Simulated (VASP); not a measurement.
Here is the system:

```
CELL_PARAMETERS angstrom
      3.69295     0.00000     0.00000
      0.00000     3.69295     0.00000
      0.00000     0.00000    25.51048
ATOMIC_POSITIONS crystal
  Mg 0.00000 0.50000 0.34646
  Mg 0.50000 0.00000 0.44882
  Mg 0.00000 0.50000 0.55118
  Mg 0.50000 0.00000 0.65354
  S  0.00000 0.50000 0.44882
  S  0.50000 0.00000 0.34646
  S  0.00000 0.50000 0.65354
  S  0.50000 0.00000 0.55118
```

All values below come from PBE GGA, VASP's PBE PAW potentials (set 64) (plane waves; VASP 6.6.1). Settings: PREC = Normal, EDIFF = 1E-5, 400 eV cut-off, 6×6×1 Γ-centred mesh, Gaussian smearing of 0.050 eV, potentials Mg S.

Problem. The ions are relaxed. What does this cell relax into?

Solution. 
```
CELL_PARAMETERS angstrom
      3.69295     0.00000     0.00000
      0.00000     3.69295     0.00000
      0.00000     0.00000    25.51048
ATOMIC_POSITIONS crystal
  Mg 0.00000 0.50000 0.35170
  Mg 0.50000 0.00000 0.44553
  Mg 0.00000 0.50000 0.55447
  Mg 0.50000 0.00000 0.64830
  S  0.00000 0.50000 0.45026
  S  0.50000 0.00000 0.34287
  S  0.00000 0.50000 0.65713
  S  0.50000 0.00000 0.54974
```

Problem. How much energy does the relaxation gain?

Solution. The energy (σ→0) changes by -17.9 meV/atom, in 8 ionic steps.

The cell is a thin slab with vacuum, built from MgS (rock salt): (100) face.
